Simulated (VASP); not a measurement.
Computed with PBE GGA, VASP's PBE PAW potentials (set 64) (plane waves; VASP).

The input files of a VASP run:

INCAR:
```
SYSTEM = Al3Ni2
PREC = Accurate; ENCUT = 400; LREAL = .FALSE.
LASPH = .TRUE.
EDIFF = 1E-6; NELM = 100; ALGO = Normal
LMAXMIX = 4
ISMEAR = 0; SIGMA = 0.05
GGA = PE
LWAVE = .FALSE.; LCHARG = .TRUE.
```

### KPOINTS
```
Automatic mesh
0
Gamma
6 6 4
0 0 0
```

**POSCAR**
```
Al3Ni2
4.9181080
  0.4103802462  -0.7107995327   0.0000000000
  0.4103802462   0.7107995327   0.0000000000
  0.0000000000   0.0000000000   0.9999999906
Al Ni
3 2
Cart
  0.4103802462  -0.7107995327   0.0000000000
  0.4103802462   0.2369336514   0.6474911735
  0.4103802462  -0.2369336514   0.3525088171
  0.4103802462   0.2369336514   0.1467833487
  0.4103802462  -0.2369336514   0.8532166419
```

POTCAR, in this order: Al Ni (PBE.64 set). Program: vasp_std.

The resulting files:

OSZICAR:
```
       N       E                     dE             d eps       ncg     rms          rms(c)
DAV:   1     0.121413119085E+03    0.12141E+03   -0.10236E+04   864   0.133E+03
DAV:   2    -0.223126273757E+02   -0.14373E+03   -0.13986E+03   864   0.287E+02
DAV:   3    -0.281659481679E+02   -0.58533E+01   -0.57641E+01  1004   0.727E+01
DAV:   4    -0.283426058575E+02   -0.17666E+00   -0.17612E+00  1080   0.113E+01
DAV:   5    -0.283483339333E+02   -0.57281E-02   -0.57226E-02  1038   0.201E+00    0.179E+01
DAV:   6    -0.346421702277E+02   -0.62938E+01   -0.11508E+02   964   0.185E+02    0.263E+01
DAV:   7    -0.254145532148E+02    0.92276E+01   -0.33208E+01   978   0.109E+02    0.350E+00
DAV:   8    -0.253429431443E+02    0.71610E-01   -0.36934E+00  1254   0.223E+01    0.261E+00
DAV:   9    -0.252703001115E+02    0.72643E-01   -0.43939E-01  1068   0.113E+01    0.685E-01
DAV:  10    -0.252661917458E+02    0.41084E-02   -0.27856E-02  1230   0.260E+00    0.216E-01
DAV:  11    -0.252662951854E+02   -0.10344E-03   -0.11816E-03  1162   0.362E-01    0.915E-02
DAV:  12    -0.252663249096E+02   -0.29724E-04   -0.95511E-05  1096   0.101E-01    0.419E-02
DAV:  13    -0.252663005857E+02    0.24324E-04   -0.12466E-04  1264   0.171E-01    0.727E-03
DAV:  14    -0.252663008128E+02   -0.22705E-06   -0.59300E-06   916   0.197E-02
   1 F= -.25266301E+02 E0= -.25265142E+02  d E =-.231758E-02
```

OUTCAR:
```
------------------------ aborting loop because EDIFF is reached ----------------------------------------
  FORCE on cell =-STRESS in cart. coord.  units (eV):
  Direction    XX          YY          ZZ          XY          YZ          ZX
  --------------------------------------------------------------------------------------
  Total        0.3077335      0.3077336     -0.7963235      0.0000000      0.0000000      0.0000000
  in kB        7.1044030      7.1044049    -18.3841002      0.0000000      0.0000000      0.0000000
  external PRESSURE =      -1.3917641 kB  Pullay stress =       0.0000000 kB
  volume of cell :       69.40
      direct lattice vectors                 reciprocal lattice vectors
     2.018294372 -3.495788868  0.000000000     0.247733932 -0.143029233  0.000000000
     2.018294372  3.495788868  0.000000000     0.247733932  0.143029233  0.000000000
     0.000000000  0.000000000  4.918107954     0.000000000  0.000000000  0.203330226
 POSITION                                       TOTAL-FORCE (eV/Angst)
 -----------------------------------------------------------------------------------
      0.00000      0.00000      0.00000         0.000000     -0.000000      0.000000
      2.01829      1.16527      3.18443         0.000000      0.000000      0.004227
      2.01829     -1.16527      1.73368         0.000000     -0.000000     -0.004227
      2.01829      1.16527      0.72190        -0.000000      0.000000      0.027927
      2.01829     -1.16527      4.19621         0.000000     -0.000000     -0.027927
 -----------------------------------------------------------------------------------
    total drift:                                0.000000     -0.000000      0.000000
  FREE ENERGIE OF THE ION-ELECTRON SYSTEM (eV)
  ---------------------------------------------------
  free  energy   TOTEN  =       -25.2663008128 eV

  energy  without entropy=      -25.2639832357  energy(sigma->0) =      -25.26514202
```
(Selected blocks of OUTCAR.)

The compound is Al3Ni2 in the sg164 structure. It was relaxed first. The run is not spin-polarised, so no magnetic state was tried. The electron count is odd and the run is not spin-polarised, which forces a metal.
